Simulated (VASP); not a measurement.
Calculation: PBEsol GGA, VASP's PBE PAW potentials (set 64) (plane waves; VASP).

A VASP calculation is set up with these files.

**INCAR**
```
ALGO = Normal
CSHIFT = 0.1
EDIFF = 1E-7
ENCUT = 520
GGA = PS
ISMEAR = 0
LASPH = .TRUE.
LCHARG = .FALSE.
LOPTICS = .TRUE.
LREAL = .FALSE.
LWAVE = .FALSE.
NBANDS = 48
NEDOS = 1001
NELM = 100
PREC = Accurate
SIGMA = 0.01
SYSTEM = K2O
```

**KPOINTS**
```
Automatic mesh
0
Gamma
  9 9 9
0 0 0
```

**POSCAR**
```
K2O
6.3499270
  0.0000000000   0.4999999820   0.4999999820
  0.4999999820   0.0000000000   0.4999999820
  0.4999999820   0.4999999820   0.0000000000
K O
2 1
Cartesian
  0.2499999910   0.2499999910   0.2499999910
  0.7499999730   0.7499999730   0.7499999730
  0.0000000000   0.0000000000   0.0000000000
```

POTCAR, in this order: K_sv O (PBE.64 set). Program: vasp_std.

Output

**OUTCAR**
```
 ion  position               nearest neighbor table
   1  0.250  0.250  0.250-   3 2.75   3 2.75   3 2.75   3 2.75   2 3.17   2 3.17   2 3.17   2 3.17
                             2 3.17   2 3.17
   2  0.750  0.750  0.750-   3 2.75   3 2.75   3 2.75   3 2.75   1 3.17   1 3.17   1 3.17   1 3.17
                             1 3.17   1 3.17
   3  0.000  0.000  0.000-   2 2.75   2 2.75   2 2.75   1 2.75   2 2.75   1 2.75   1 2.75   1 2.75
  LATTYP: Found a face centered cubic cell.
 ALAT       =     6.3499267714
 Subroutine PRICEL returns:
 Original cell was already a primitive cell.
 Subroutine GETGRP returns: Found 48 space group operations
The static configuration has the point symmetry O_h .
The dynamic configuration has the point symmetry O_h .
 Subroutine INISYM returns: Found 48 space group operations
 Subroutine IBZKPT returns following result:
 Found     35 irreducible k-points:

 Following reciprocal coordinates:
            Coordinates               Weight
  0.000000  0.000000  0.000000      1.000000
  0.111111  0.000000  0.000000      8.000000
  0.222222  0.000000  0.000000      8.000000
  0.333333  0.000000  0.000000      8.000000
  0.444444  0.000000  0.000000      8.000000
  0.111111  0.111111  0.000000      6.000000
...
```

OSZICAR:
```
       N       E                     dE             d eps       ncg     rms          rms(c)
DAV:   1     0.219894234987E+03    0.21989E+03   -0.94628E+03  3360   0.467E+02
DAV:   2    -0.433795072259E+01   -0.22423E+03   -0.19595E+03  3800   0.171E+02
DAV:   3    -0.145317272945E+02   -0.10194E+02   -0.10025E+02  5760   0.342E+01
DAV:   4    -0.147617556774E+02   -0.23003E+00   -0.22959E+00  4192   0.277E+00
DAV:   5    -0.147637147118E+02   -0.19590E-02   -0.19590E-02  4320   0.248E-01    0.101E+01
DAV:   6    -0.111070882633E+02    0.36566E+01   -0.13608E+01  3536   0.791E+00    0.112E+01
DAV:   7    -0.107881238576E+02    0.31896E+00   -0.89432E-01  4248   0.243E+00    0.417E+00
DAV:   8    -0.106578907530E+02    0.13023E+00   -0.47581E-01  3840   0.179E+00    0.164E+00
DAV:   9    -0.106581143916E+02   -0.22364E-03   -0.36410E-02  4440   0.603E-01    0.376E-01
DAV:  10    -0.106601160301E+02   -0.20016E-02   -0.34678E-03  4136   0.243E-01    0.106E-01
DAV:  11    -0.106606412250E+02   -0.52519E-03   -0.15922E-03  4008   0.118E-01    0.113E-01
DAV:  12    -0.106607811944E+02   -0.13997E-03   -0.61238E-04  4192   0.782E-02    0.558E-02
DAV:  13    -0.106607671176E+02    0.14077E-04   -0.43659E-04  4624   0.473E-02    0.414E-02
DAV:  14    -0.106607440239E+02    0.23094E-04   -0.78241E-05  3880   0.229E-02    0.251E-03
DAV:  15    -0.106607446206E+02   -0.59665E-06   -0.41767E-06  4312   0.659E-03    0.314E-03
DAV:  16    -0.106607447064E+02   -0.85804E-07   -0.11313E-07  3720   0.944E-04
   1 F= -.10660745E+02 E0= -.10660745E+02  d E =-.300970E-41
 imaginary and real dielectric function
```

File OUTCAR:
```
------------------------ aborting loop because EDIFF is reached ----------------------------------------
  FORCE on cell =-STRESS in cart. coord.  units (eV):
  Direction    XX          YY          ZZ          XY          YZ          ZX
  --------------------------------------------------------------------------------------
  Total       -0.0117332     -0.0117332     -0.0117332     -0.0000000      0.0000000      0.0000000
  in kB       -0.2936848     -0.2936848     -0.2936848     -0.0000000      0.0000000      0.0000000
  external PRESSURE =      -0.2936848 kB  Pullay stress =       0.0000000 kB
  volume of cell :       64.01
      direct lattice vectors                 reciprocal lattice vectors
     0.000000000  3.174963386  3.174963386    -0.157482131  0.157482131  0.157482131
     3.174963386  0.000000000  3.174963386     0.157482131 -0.157482131  0.157482131
     3.174963386  3.174963386  0.000000000     0.157482131  0.157482131 -0.157482131
 POSITION                                       TOTAL-FORCE (eV/Angst)
 -----------------------------------------------------------------------------------
      1.58748      1.58748      1.58748        -0.000000     -0.000000     -0.000000
      4.76245      4.76245      4.76245         0.000000      0.000000      0.000000
      0.00000      0.00000      0.00000        -0.000000      0.000000     -0.000000
 -----------------------------------------------------------------------------------
    total drift:                                0.000000      0.000000      0.000000
  FREE ENERGIE OF THE ION-ELECTRON SYSTEM (eV)
  ---------------------------------------------------
  free  energy   TOTEN  =       -10.6607447064 eV

  energy  without entropy=      -10.6607447064  energy(sigma->0) =      -10.66074471

 plasma frequency squared (from intraband transitions) (eV^2)
  --------------------------------------------------------------------------------------
       0.000      -0.000      -0.000
      -0.000       0.000       0.000
      -0.000       0.000       0.000

 plasma frequency squared (from interband transitions, int dw w eps(2)(w)) (eV^2)
  --------------------------------------------------------------------------------------
     361.642       0.000      -0.000      -0.000      -0.000      -0.000
      -0.000       0.000     361.642       0.000       0.000       0.000
      -0.000       0.000       0.000      -0.000     361.642       0.000
```
(Selected blocks of OUTCAR.)

The dielectric response may not be converged in the k-mesh; for small gaps it tends to come out too large.

The compound is K2O in the antifluorite structure. It was relaxed first.
